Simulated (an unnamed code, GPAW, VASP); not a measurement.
One structure in several programs: WSe2 (P1, 6 atoms in the cell)

Self-consistent single point, at a second geometry (atoms moved at random). First geometry:

```xyz
6
Lattice="1.6398 -2.8403 0.0000 1.6398 2.8403 0.0000 0.0000 0.0000 12.9587" Properties=species:S:1:pos:R:3 pbc="T T T"
W      1.6398     0.9468     3.2397
W      1.6398    -0.9468     9.7190
Se     1.6398     0.9468    11.3907
Se     1.6398    -0.9468     4.9113
Se     1.6398    -0.9468     1.5680
Se     1.6398     0.9468     8.0474
```

Second geometry:
```
WSe2
1.0
    1.63984    -2.84028     0.00000
    1.63984     2.84028     0.00000
    0.00000     0.00000    12.95870
W Se
2 4
Direct
  0.33520   0.65194   0.25197
  0.64660   0.33297   0.75048
  0.36073   0.69736   0.87839
  0.67528   0.32630   0.37515
  0.65918   0.32149   0.11972
  0.32301   0.66995   0.62428
```

Shared settings, as the unnamed code writes them: kpoints.mp_grid.grid = 5 5 1; scf.occupations.method = fermi_dirac; scf.occupations.width = 0.02 eV. Potentials and cutoffs stand in the table.

```tsv
code	model	ΔF from the first geometry (meV/atom)	pressure (GPa)	largest force (eV/Å)	gap on the mesh (eV)	cutoff
unnamed code	PBE, default PAW files	32.0	7.25	1.850	0.959	default
GPAW	PBE, GPAW PAW datasets PBE (gpaw-data 1.0.1)	32.3	7.30	1.864	0.950	600 eV
VASP	PBE, VASP's PBE PAW potentials (set 64)	32.8	7.39	1.859	0.953	300 eV
```

Size of the force on each atom (eV/Å): Sizes of forces hide their directions.

```csv
code,W1,W2,Se3,Se4,Se5,Se6
unnamed code,1.850,1.547,1.410,1.560,0.425,0.980
GPAW,1.864,1.554,1.420,1.579,0.422,0.994
VASP,1.859,1.549,1.441,1.618,0.392,1.032
```

Gaps are read on the mesh.

On the unnamed code's run: spin-orbit coupling is off.

The spread over the programs that give each value: ΔF from the first geometry within 0.8 meV/atom; pressure within 0.14 GPa; largest force within 0.014 eV/Å; gap on the mesh within 0.009 eV.

The unnamed code's pressure is given at a fixed set of plane waves, as the other plane-wave codes print theirs.

The shared mesh is coarse (it stands for a supercell whose shortest vector is 13 Å), so the values are not converged in it.

VASP's run is marked for a possible Pulay error in its stress at this cutoff; no cutoff test was made.

The starting cell has typed, rounded lattice constants, without a prior relaxation at this level. Its lattice was rescaled by a random factor within 2.5 % of one. For this run, on top of that: atoms moved at random.

Left out of this page: Quantum ESPRESSO, ABINIT, CP2K, Elk and SIESTA (not drawn, or without a comparable value); FLEUR (with a known weakness of the program).

Keys are those of the unnamed code.
